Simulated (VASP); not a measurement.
# Li3SF (Pm-3m) in VASP: further runs

The runs below take Li3SF through single point, relaxation of cell and atoms, with PBE.

All numbers are computed with VASP 6.6.1; they aren't measurements. Logs are shortened: lines on timing, memory, paths and dates and some standing lists are left out, and cuts for length are marked.

### Step 1. Starting point

It takes space group Pm-3m (No. 221, cubic). Conventional cell: a = 3.880 Å, b = 3.880 Å, c = 3.880 Å, α = 90.00°, β = 90.00°, γ = 90.00°. S (site symmetry m-3m) has 12 Li at 2.74 Å as nearest neighbours. F (site symmetry m-3m) is surrounded by 6 Li at 1.94 Å. Li (site symmetry 4/mmm) has 2 F at 1.94 Å as nearest neighbours.

The cell was built by a generator and needn't be a form met in nature.

### Step 2. Single point, PBE

The input, INCAR:

```
PREC = Accurate ; ENCUT = 520
EDIFF = 1E-7 ; ISMEAR = 0
SIGMA = 0.02 ; LREAL = False
LASPH = True ; NELM = 100
ALGO = Normal ; ISIF = 2
LWAVE = False ; LCHARG = True
GGA = PE ; LELF = True
LVHAR = True ; NBANDS = 19
```

The input, KPOINTS:

```
Automatic mesh
0
Gamma
  6 6 6
```

The input, POSCAR:

```
Li3SF
1.0
    3.8797500143      0.0000000000      0.0000000000
    0.0000000000      3.8797500143      0.0000000000
    0.0000000000      0.0000000000      3.8797500143
S F Li
1 1 3
Direct
    0.0000000000      0.0000000000      0.0000000000
    0.5000000000      0.5000000000      0.5000000000
    0.5000000000      0.5000000000      0.0000000000
    0.5000000000      0.0000000000      0.5000000000
    0.0000000000      0.5000000000      0.5000000000
```

Potentials or basis: VASP PAW PBE potentials, release 64 (S, F, Li_sv).

Command:

```console
$ cat potpaw_PBE.64/S/POTCAR potpaw_PBE.64/F/POTCAR potpaw_PBE.64/Li_sv/POTCAR > POTCAR
$ mpirun -np 1 vasp_std > vasp.out
```

OUTCAR:

```text
PREC = Accurate
   ENCUT = 520
   EDIFF = 1E-7
   ISMEAR = 0
   LREAL = False
   LASPH = True
   NELM = 100
   ISIF = 2
   GGA = PE

 ion  position               nearest neighbor table
   1  0.000  0.000  0.000-
   2  0.500  0.500  0.500-   3 1.94   4 1.94   5 1.94   3 1.94   4 1.94   5 1.94
   3  0.500  0.500  0.000-   2 1.94   2 1.94
   4  0.500  0.000  0.500-   2 1.94   2 1.94
   5  0.000  0.500  0.500-   2 1.94   2 1.94

  LATTYP: Found a simple cubic cell.
 ALAT       =     3.8797500143

  Lattice vectors:

 A1 = (   3.8797500143,   0.0000000000,   0.0000000000)
 A2 = (   0.0000000000,   3.8797500143,   0.0000000000)
 A3 = (   0.0000000000,   0.0000000000,   3.8797500143)

Analysis of symmetry for initial positions (statically):
=====================================================================
 Subroutine PRICEL returns:
 Original cell was already a primitive cell.

 Routine SETGRP: Setting up the symmetry group for a
 simple cubic supercell.

 Subroutine GETGRP returns: Found 48 space group operations
 (whereof 48 operations were pure point group operations)
 out of a pool of 48 trial point group operations.

The static configuration has the point symmetry O_h .

Analysis of symmetry for dynamics (positions and initial velocities):
=====================================================================
 Subroutine PRICEL returns:
 Original cell was already a primitive cell.

 Routine SETGRP: Setting up the symmetry group for a
 simple cubic supercell.

 Subroutine GETGRP returns: Found 48 space group operations
 (whereof 48 operations were pure point group operations)
 out of a pool of 48 trial point group operations.

The dynamic configuration has the point symmetry O_h .

 Subroutine INISYM returns: Found 48 space group operations
 (whereof 48 operations are pure point group operations),
 and found     1 'primitive' translations

----------------------------------------------------------------------------------------

                                     Primitive cell

  volume of cell :      58.3998

  direct lattice vectors                    reciprocal lattice vectors
     3.879750014  0.000000000  0.000000000     0.257748565  0.000000000  0.000000000
     0.000000000  3.879750014  0.000000000     0.000000000  0.257748565  0.000000000
     0.000000000  0.000000000  3.879750014     0.000000000  0.000000000  0.257748565

  length of vectors
     3.879750014  3.879750014  3.879750014     0.257748565  0.257748565  0.257748565

  position of ions in fractional coordinates (direct lattice)
     0.000000000  0.000000000  0.000000000
     0.500000000  0.500000000  0.500000000
     0.500000000  0.500000000  0.000000000
     0.500000000  0.000000000  0.500000000
     0.000000000  0.500000000  0.500000000

  ion indices of the primitive-cell ions
   primitive index   ion index
                 1           1
                 2           2
                 3           3
                 4           4
                 5           5

----------------------------------------------------------------------------------------

 KPOINTS: Automatic mesh

Automatic generation of k-mesh.
 Grid dimensions read from file:
 generate k-points for:    6    6    6

 Generating k-lattice:

  Cartesian coordinates                     Fractional coordinates (reciprocal lattice)
     0.042958094  0.000000000  0.000000000     0.166666667  0.000000000  0.000000000
     0.000000000  0.042958094  0.000000000     0.000000000  0.166666667  0.000000000
     0.000000000  0.000000000  0.042958094     0.000000000  0.000000000  0.166666667

  Length of vectors
     0.042958094  0.042958094  0.042958094

  Shift w.r.t. Gamma in fractional coordinates (k-lattice)
     0.000000000  0.000000000  0.000000000

 Subroutine IBZKPT returns following result:
 ===========================================

 Found     20 irreducible k-points:

 Following reciprocal coordinates:
            Coordinates               Weight
  0.000000  0.000000  0.000000      1.000000
  0.166667  0.000000  0.000000      6.000000
  0.333333  0.000000  0.000000      6.000000
  0.500000  0.000000  0.000000      3.000000
  0.166667  0.166667  0.000000     12.000000
  0.333333  0.166667  0.000000     24.000000
[... 12 lines left out ...]
  0.500000  0.500000  0.333333      6.000000
  0.500000  0.500000  0.500000      1.000000
   k-points           NKPTS =     20   k-points in BZ     NKDIM =     20   number of bands    NBANDS=     19
   number of dos      NEDOS =    301   number of ions     NIONS =      5
   total plane-waves  NPLWV =  27000
   dimension x,y,z NGX =    30 NGY =   30 NGZ =   30
   dimension x,y,z NGXF=    60 NGYF=   60 NGZF=   60
   ions per type =               1   1   3
   NGX,Y,Z   is equivalent  to a cutoff of  12.85, 12.85, 12.85 a.u.
   NGXF,Y,Z  is equivalent  to a cutoff of  25.71, 25.71, 25.71 a.u.
 SYSTEM =  unknown system
   PREC   = accura    normal or accurate (medium, high low for compatibility)
   ISTART =      0    job   : 0-new  1-cont  2-samecut
   ICHARG =      2    charge: 1-file 2-atom 10-const
   ISPIN  =      1    spin polarized calculation?
   LNONCOLLINEAR =      F non collinear calculations
   LSORBIT =      F    spin-orbit coupling
   LASPH  =      T    aspherical Exc in radial PAW
   ENCUT  =  520.0 eV  38.22 Ry    6.18 a.u.   7.21  7.21  7.21*2*pi/ulx,y,z
   NELM   =    100;   NELMIN=  2; NELMDL= -5     # of ELM steps
   EDIFF  = 0.1E-06   stopping-criterion for ELM
   LREAL  =      F    real-space projection
   EDIFFG = 0.1E-05   stopping-criterion for IOM
   NSW    =      0    number of steps for IOM
   IBRION =     -1    ionic relax: 0-MD 1-quasi-New 2-CG
   NFREE  =      0    steps in history (QN), initial steepest desc. (CG)
   ISIF   =      2    stress and relaxation
   ISYM   =      2    0-nonsym 1-usesym 2-fastsym
   POTIM  = 0.5000    time-step for ionic-motion
   TEBEG  =    0.0;   TEEND  =   0.0 temperature during run
   PSTRESS=    0.0 pullay stress
   NELECT =      22.0000    total number of electrons
   NUPDOWN=      -1.0000    fix difference up-down
   EMIN   =  10.00;   EMAX   =-10.00  energy-range for DOS
   EFERMI =   0.00;   METHOD = LEGACY
   ISMEAR =     0;   SIGMA  =   0.02  broadening in eV -4-tet -1-fermi 0-gaus
   EFERMI_NEDOS =   21; number of points for ismear=-14 and -15
   IALGO  =     38    algorithm
   IMIX   =      4    mixing-type and parameters
     AMIX     =   0.40;   BMIX     =  1.00
     AMIX_MAG =   1.60;   BMIX_MAG =  1.00
  volume/ion in A,a.u.               =      11.68        78.82
  Fermi-wavevector in a.u.,A,eV,Ry     =   1.182348  2.234314 19.020220  1.397947
  Thomas-Fermi vector in A             =   2.318604
   LORBIT       =      0    0 simple, 1 ext, 2 COOP (PROOUT), +10 PAW based schemes
   GGA     = PE    functional components
   LHFCALC =     F    Hartree Fock is set to
   AEXX    =    0.0000 exact exchange contribution
   IVDW    =     0    specifies the selected vdW correction
   LEPSILON=     F    determine dielectric tensor
   LRPA    =     F    only Hartree local field effects (RPA)
 non-spin polarized calculation
 Gauss-broadening in eV      SIGMA  =   0.02
  energy-cutoff  :      520.00
  volume of cell :       58.40
 maximum number of plane-waves:      1596
 NGX is ok and might be reduce to    30
   NGX = 15   NGY = 15   NGZ = 15

 number of electron      21.9999988 magnetization

 Free energy of the ion-electron system (eV)
  ---------------------------------------------------
  ext. energy  EPLUGINS =         0.00000000
  ---------------------------------------------------
  free energy    TOTEN  =       -21.23766880 eV

  energy without entropy =      -21.23766880  energy(sigma->0) =      -21.23766880

 E-fermi :   3.0116     XC(G=0):  -9.3237

 val. band max:        2.7953675677   @ k =   0.5000   0.5000   0.0000
 cond. band min:       7.3050908496   @ k =   0.0000   0.0000   0.0000
 fundamental gap:      4.5097232818
 Fermi energy:         3.0115660362

 k-point     1 :       0.0000    0.0000    0.0000
  band No.  band energies     occupation
      1     -42.3433      2.00000
      2     -42.2708      2.00000
      3     -42.2708      2.00000
      4     -21.3408      2.00000
      5      -8.2548      2.00000
      6      -3.3901      2.00000
[... 11 lines left out ...]
     18      14.3394      0.00000
     19      14.3394      0.00000

 k-point     2 :       0.1667    0.0000    0.0000
  band No.  band energies     occupation
      1     -42.3387      2.00000
      2     -42.2748      2.00000
      3     -42.2708      2.00000
      4     -21.3505      2.00000
      5      -8.2256      2.00000
      6      -3.3600      2.00000
[... 11 lines left out ...]
     18      13.6922      0.00000
     19      13.6922      0.00000

 k-point     3 :       0.3333    0.0000    0.0000
  band No.  band energies     occupation
      1     -42.3273      2.00000
      2     -42.2849      2.00000
      3     -42.2706      2.00000
      4     -21.3695      2.00000
      5      -8.1646      2.00000
      6      -3.2985      2.00000
[... 11 lines left out ...]
     18      13.5215      0.00000
     19      13.5215      0.00000

 k-point     4 :       0.5000    0.0000    0.0000
  band No.  band energies     occupation
      1     -42.3186      2.00000
      2     -42.2929      2.00000
      3     -42.2706      2.00000
      4     -21.3790      2.00000
      5      -8.1328      2.00000
      6      -3.2671      2.00000
[... 319 lines left out ...]
     18      13.3608      0.00000
     19      16.8010      0.00000

 k-point    19 :       0.5000    0.5000    0.3333
  band No.  band energies     occupation
      1     -42.2928      2.00000
      2     -42.2923      2.00000
      3     -42.2923      2.00000
      4     -21.4494      2.00000
      5      -7.5453      2.00000
      6      -3.0658      2.00000
[... 11 lines left out ...]
     18      12.8143      0.00000
     19      17.5132      0.00000

 k-point    20 :       0.5000    0.5000    0.5000
  band No.  band energies     occupation
      1     -42.2922      2.00000
      2     -42.2922      2.00000
      3     -42.2922      2.00000
      4     -21.4594      2.00000
      5      -7.4537      2.00000
      6      -2.9944      2.00000
[... 11 lines left out ...]
     18      12.5794      0.00000
     19      18.1097      0.00000

------------------------ aborting loop because EDIFF is reached ----------------------------------------

  FORCE on cell =-STRESS in cart. coord.  units (eV):
  Direction    XX          YY          ZZ          XY          YZ          ZX
  --------------------------------------------------------------------------------------
  -------------------------------------------------------------------------------------
  Total       -0.1458588     -0.1458588     -0.1458588     -0.0000000     -0.0000000      0.0000000
  in kB       -4.0015846     -4.0015846     -4.0015846     -0.0000000     -0.0000000      0.0000000
  external PRESSURE =      -4.0015846 kB  Pullay stress =       0.0000000 kB

 VOLUME and BASIS-vectors are now :
 -----------------------------------------------------------------------------
  energy-cutoff  :      520.00
  volume of cell :       58.40
      direct lattice vectors                 reciprocal lattice vectors
     3.879750014  0.000000000  0.000000000     0.257748565  0.000000000  0.000000000
     0.000000000  3.879750014  0.000000000     0.000000000  0.257748565  0.000000000
     0.000000000  0.000000000  3.879750014     0.000000000  0.000000000  0.257748565

 POSITION                                       TOTAL-FORCE (eV/Angst)
 -----------------------------------------------------------------------------------
      0.00000      0.00000      0.00000         0.000000      0.000000      0.000000
      1.93988      1.93988      1.93988         0.000000      0.000000      0.000000
      1.93988      1.93988      0.00000         0.000000      0.000000      0.000000
      1.93988      0.00000      1.93988         0.000000      0.000000      0.000000
      0.00000      1.93988      1.93988         0.000000      0.000000      0.000000
 -----------------------------------------------------------------------------------
    total drift:                                0.000000      0.000000      0.000000

  FREE ENERGIE OF THE ION-ELECTRON SYSTEM (eV)
  ---------------------------------------------------
  free  energy   TOTEN  =       -21.2376688022 eV

  energy  without entropy=      -21.2376688022  energy(sigma->0) =      -21.23766880
```

It took 18 s on 1 thread of AMD EPYC 7R13 (Zen 3), shared host; peak memory 0.14 GiB.

Results:

| Item | Value |
| --- | --- |
| Free energy | -21.2377 eV |
| Band gap on the k mesh | 4.51 eV, indirect (least direct gap 4.58 eV) |

Levels at points of the mesh, in eV from the valence-band top:
| k point | band 9 | band 10 | band 11 | band 12 | band 13 | band 14 |
| --- | --- | --- | --- | --- | --- | --- |
| (0.00, 0.00, 0.00) | -0.55 | -0.55 | -0.55 | 4.51 | 6.24 | 6.24 |
| (0.50, 0.00, 0.00) | -2.58 | -0.45 | -0.45 | 5.59 | 5.68 | 7.27 |
| (0.50, 0.50, 0.00) | -1.95 | -1.95 | 0.00 | 4.58 | 4.81 | 6.96 |
| (0.50, 0.50, 0.50) | -2.50 | -2.50 | -2.50 | 6.93 | 6.93 | 6.93 |

Caveat: the cutoff is under 1.25 times the usual one of these potentials, so pressure, stress and relaxed cells hold a basis-set (Pulay) error. A k mesh can miss the band edges.

### Step 3. Relaxation of cell and atoms, PBE

This run uses another cell than the first one, of 11.74 Å³/atom, 1.005 times its volume.

The input, INCAR:

```
  PREC = Accurate
  ENCUT = 600
  EDIFF = 1E-6
  ISMEAR = 0
  SIGMA = 0.02
  LREAL = F
  LASPH = T
  NELM = 100
  ALGO = Normal
  ISIF = 3
  LWAVE = F
  LCHARG = F
  GGA = PE
  IBRION = 2
  NSW = 100
  EDIFFG = -0.003
```

KPOINTS is that of step 2.

POSCAR: that of step 2 with these lines changed.

```diff
@@ -2,5 +2,5 @@
 1.0
-    3.8797500143      0.0000000000      0.0000000000
-    0.0000000000      3.8797500143      0.0000000000
-    0.0000000000      0.0000000000      3.8797500143
+    3.8858369856      0.0000000000      0.0000000000
+    0.0000000000      3.8858369856      0.0000000000
+    0.0000000000      0.0000000000      3.8858369856
 S F Li
```

Potentials or basis: VASP PAW PBE potentials, release 64 (S, F, Li_sv).

Command:

```console
$ cat potpaw_PBE.64/S/POTCAR potpaw_PBE.64/F/POTCAR potpaw_PBE.64/Li_sv/POTCAR > POTCAR
$ mpirun -np 1 vasp_std > vasp.out
```

Run time: 33 s. Hardware: 1 thread of AMD EPYC 7R13 (Zen 3), shared host; peak memory 0.15 GiB.

Results (log left out):

- Free energy: -21.2412 eV
- Relaxed volume: 11.56 Å³/atom
- Relaxed cell: a = 3.867 Å, b = 3.867 Å, c = 3.867 Å, α = 90.00°, β = 90.00°, γ = 90.00°
- Space group after relaxing (to 0.05 Å): Pm-3m (No. 221)
- Energy gained by relaxing: 0.4 meV/atom
- Ionic steps: 3
- Pressure after relaxing: 0.0 GPa
- Band gap on the k mesh: 4.59 eV, indirect (least direct gap 4.60 eV)

Step by step:
| step | energy change (eV) | largest force (eV/Å) | pressure (GPa) | volume (Å³) |
| --- | --- | --- | --- | --- |
| 1 | 0.0000 | 0.0000 | -0.74 | 58.68 |
| 2 | -0.0016 | 0.0000 | -0.35 | 58.22 |
| 3 | -0.0020 | 0.0000 | 0.01 | 57.81 |

Final structure:
```
S F Li
1.0
     3.86654    0.00000    0.00000
     0.00000    3.86654    0.00000
     0.00000    0.00000    3.86654
S F Li
1 1 3
Direct
  0.00000 0.00000 0.00000
  0.50000 0.50000 0.50000
  0.50000 0.50000 0.00000
  0.50000 0.00000 0.50000
  0.00000 0.50000 0.50000
```

Levels at points of the mesh, in eV from the valence-band top:
```csv
k point,band 9,band 10,band 11,band 12,band 13,band 14
"(0.00, 0.00, 0.00)",-0.56,-0.56,-0.56,4.59,6.25,6.25
"(0.50, 0.00, 0.00)",-2.61,-0.46,-0.46,5.64,5.68,7.29
"(0.50, 0.50, 0.00)",-1.97,-1.97,0.00,4.60,4.84,6.97
"(0.50, 0.50, 0.50)",-2.53,-2.53,-2.53,6.97,6.97,6.97
```

Caveat: the cutoff is under 1.25 times the usual one of these potentials, so pressure, stress and relaxed cells hold a basis-set (Pulay) error.
